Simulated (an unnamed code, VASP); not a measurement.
# Cross-check of ZrGe between VASP and the unnamed code, part 2 of 2

Aim: how closely do two programs agree when they are given the same cell, functional and k mesh? The cell is generated by rule, not measured, and may not be a known phase. The cell is taken from a series of runs on this material, whose earlier steps may have relaxed, scaled, displaced or heated it; both programs get it as it stands.

VASP 6.6.1 and the unnamed code.

So far. Step 5 (unnamed code: single point, LDA, pair 2): The run ends at a pressure of 0.00 GPa. Step 6 (VASP: single point, LDA, pair 2): The run ends at a pressure of 0.10 GPa.

## (8) the unnamed code: single point, LDA, pair 3

Level of this step: the unnamed code beside VASP: Kohn-Sham DFT, plane waves, LDA (unnamed code).

A single point takes one fixed geometry, so differences don't come from the geometry; what else differs is listed under the comparison.

The cell is taken from a series of runs on this material, whose earlier steps may have relaxed, scaled, displaced or heated it; both programs get it as it stands.

The input, input.yaml:

```yaml
crystal:
  lattice:
    - [0.0, 0.0, -5.9985101266]
    - [5.9985101266, 0.0, 0.0]
    - [2.9992550633, -5.9985101266, -2.9992550633]
  atoms:
    - { symbol: Zr, position: [0.72332671, 0.22332671, 0.5533465799] }
    - { symbol: Zr, position: [0.27667329, 0.77667329, 0.4466534201] }
    - { symbol: Zr, position: [0.5, 0.5, 0.0] }
    - { symbol: Zr, position: [0.0, 0.0, 0.0] }
    - { symbol: Ge, position: [0.6566141462, 0.5933858538, 0.25] }
    - { symbol: Ge, position: [0.0933858538, 0.1566141462, 0.25] }
    - { symbol: Ge, position: [0.3433858538, 0.8433858538, 0.75] }
    - { symbol: Ge, position: [0.9066141462, 0.4066141462, 0.75] }
kpoints:
  mp_grid: { grid: [8, 8, 8] }
hamiltonian:
  xc: lda
scf:
  occupations: { method: gaussian, width: 0.1 }
output:
  forces: true
  stress: true
  eigenvalues: true
```

Run with:

```
$ dft run input.yaml --threads 4 --pin off --max-ram 7168MiB --backend cpu --events-out ev --progress --plain --runs-dir out
```

Numbers of over 12 decimals in the logs are rounded to 6 here.

The log of the run:

```text
[...]
Crystal: 8 atoms, lattice volume = 215.839 Å³
Basis set: ecut = 420 eV, 4197 PW (Γ)
Bands: 63, of which v1, the nominal top of the filled ones, is band 52 counted from 1 (51 counted from 0)
Symmetry: 8 space group operations
[...]
k-points: 59 of 512 (time reversal used)
[...]
k-point 0: bands = [... 48 lower, 7.8107, 7.8107, 8.1765, 8.1765, 8.3873, 8.8028, 8.8028, 8.9354, ... 7 higher]
  k-point 1: bands = [... 48 lower, 7.7632, 7.7632, 8.1726, 8.1726, 8.4197, 8.7567, 8.7567, 9.0059, ... 7 higher]
  k-point 2: bands = [... 48 lower, 7.6152, 7.6407, 8.1822, 8.1822, 8.5823, 8.6741, 8.6741, 9.0908, ... 7 higher]
  k-point 58: bands = [... 48 lower, 7.1384, 7.3949, 7.4985, 7.4985, 9.4425, 9.4425, 9.4799, 9.6747, ... 7 higher]
[key lines of the parts left out:]
SCF converged after 8 iterations
Free energy (F): -33170.445676 eV
Fermi energy:    8.274244 eV
P = ⅓ Tr σ = -1.9794 GPa (-19.794 kbar)
```

The job ended after 18 s (4 threads of Arm Neoverse V1, shared host; peak memory 0.91 GiB).

The run ends at a pressure of -1.98 GPa, with forces up to 0.13 eV/Å.

## (9) VASP: single point, LDA, pair 3

The same cell, functional (in two slightly different forms), mesh and smearing now go to VASP, with its own data sets.

The input, INCAR:

```
SYSTEM = ZrGe
PREC = Accurate
ENCUT = 500
EDIFF = 1E-06
NELM = 120
ISMEAR = 0
SIGMA = 0.1
LREAL = .FALSE.
ALGO = Normal
GGA = PW92
NBANDS = 64
LASPH = .TRUE.
LORBIT = 11
LWAVE = .FALSE.
LCHARG = .FALSE.
ISIF = 2
GGA_COMPAT = .FALSE.
KPAR = 2
```

The input, POSCAR:

```
ZrGe
1.0
    0.0000000000      0.0000000000     -5.9985101266
    5.9985101266      0.0000000000      0.0000000000
    2.9992550633     -5.9985101266     -2.9992550633
Zr Ge
4 4
Direct
    0.7233267100      0.2233267099      0.5533465800
    0.2766732899      0.7766732899      0.4466534202
    0.4999999999      0.4999999999      0.0000000001
    0.9999999999      0.9999999999      0.0000000001
    0.6566141461      0.5933858537      0.2500000001
    0.0933858537      0.1566141461      0.2500000001
    0.3433858537      0.8433858537      0.7500000001
    0.9066141461      0.4066141461      0.7500000001
```

The input, KPOINTS:

```
Automatic mesh
0
Gamma
8 8 8
0 0 0
```

Potentials, in the order of the species: Zr_sv and Ge_d (LDA family, release 64).

Run with:

```
$ mpirun -np 2 vasp_std
```

The log of the run:

```text
[... set-up lines as in an earlier step ...]
 entering main loop
       N       E                     dE             d eps       ncg     rms          rms(c)
DAV:   1     0.155247784491E+04    0.15525E+04   -0.46858E+04 10168   0.323E+03
DAV:   2     0.249648876625E+03   -0.13028E+04   -0.12490E+04  7800   0.108E+03
DAV:   3    -0.253168491089E+02   -0.27497E+03   -0.26588E+03  8672   0.267E+02
DAV:   4    -0.590769258939E+02   -0.33760E+02   -0.33245E+02 10952   0.946E+01
[...]
DAV:  12    -0.556125784030E+02    0.19034E-04   -0.32707E-04 11584   0.108E-01    0.228E-02
DAV:  13    -0.556125787606E+02   -0.35759E-06   -0.32243E-05 11080   0.280E-02    0.924E-03
DAV:  14    -0.556125787444E+02    0.16213E-07   -0.24481E-06  6392   0.106E-02
   1 F= -.55612579E+02 E0= -.55607505E+02  d E =-.101472E-01
```

Hardware: 2 MPI ranks of Intel Xeon 6975P-C (Granite Rapids), shared host.

Parts of OUTCAR (step 9):

```text
  Total       -2.4474114     -2.7372143     -2.4474114      0.0000000      0.0000000      0.0000000
  in kB      -18.1671741    -20.3183855    -18.1671741      0.0000000      0.0000000      0.0000000
  external PRESSURE =     -18.8842446 kB  Pullay stress =       0.0000000 kB

 POSITION                                       TOTAL-FORCE (eV/Angst)
 -----------------------------------------------------------------------------------
      2.99926     -3.31926     -5.99851        -0.000000     -0.135803      0.000000
      5.99851     -2.67926     -2.99926         0.000000      0.135803     -0.000000
      2.99926     -0.00000     -2.99926        -0.000000      0.000000      0.000000
      5.99851     -0.00000     -5.99851        -0.000000      0.000000      0.000000
      4.30924     -1.49963     -4.68852         0.080527     -0.036409      0.080527
      1.68927     -1.49963     -1.30999        -0.080527     -0.036409     -0.080527
      7.30850     -4.49888     -4.30924         0.080527      0.036409     -0.080527
      4.68852     -4.49888     -7.68778        -0.080527      0.036409      0.080527
 -----------------------------------------------------------------------------------
    total drift:                                0.000001      0.000008     -0.000001

  FREE ENERGIE OF THE ION-ELECTRON SYSTEM (eV)
  ---------------------------------------------------
  free  energy   TOTEN  =       -55.6125787444 eV

  energy  without entropy=      -55.6024315843  energy(sigma->0) =      -55.60750516

[... 2 parts as in an earlier step ...]

[... 1 further part left out ...]
[key lines of the parts left out:]
E-fermi :   4.6701
```

The run ends at a pressure of -1.89 GPa, with forces up to 0.14 eV/Å.

## (10) Side by side

The two programs side by side:

```
      quantity  unnamed  VASP  difference
pressure (GPa)   -1.98  -1.89       -0.09
```

Forces (eV/Å; atoms numbered as in POSCAR):

```
atom         unnamed x, y, z            VASP x, y, z
 Zr1    0.000, -0.126, 0.000    0.000, -0.136, 0.000
 Zr2     0.000, 0.126, 0.000     0.000, 0.136, 0.000
 Zr3     0.000, 0.000, 0.000     0.000, 0.000, 0.000
 Zr4     0.000, 0.000, 0.000     0.000, 0.000, 0.000
 Ge5    0.083, -0.035, 0.083    0.081, -0.036, 0.081
 Ge6  -0.083, -0.035, -0.083  -0.081, -0.036, -0.081
 Ge7    0.083, 0.035, -0.083    0.081, 0.036, -0.081
 Ge8    -0.083, 0.035, 0.083    -0.081, 0.036, 0.081
```

The forces differ by 3.3 meV/Å r.m.s., which is 5.2 % of the r.m.s. force of 0.063 eV/Å (both taken over all components).

## (11) Summary of results

```
difference in pressure (single point, LDA, pair 1)  : -0.15 GPa
difference in pressure (single point, LDA, pair 2)  : -0.098 GPa
r.m.s. force difference (single point, LDA, pair 3) : 3.3 meV/Å
```

In words: The r.m.s. force difference is 3.3 meV/Å (single point, LDA, pair 3), within the 12 meV/Å picked in this series as the mark of a large difference. 4 further pairs of this series are not shown here. How closely two codes agree says nothing of how well the functional describes the real material.

[Lines on the potential files, build, host, timing and source positions are cut from VASP's logs without a mark.]

[Logs are printed without paths, hosts, clocks, repeated set-up lines and the standing remarks that a program may print on its own settings, such as how far it seeks lower states.]

[Hosts, paths, dates, database ids (printed as entryN), source tags and the programs' standing remarks are cut or masked in the printed files.]

[VASP runs that did not converge can be left out without a line of their own.]
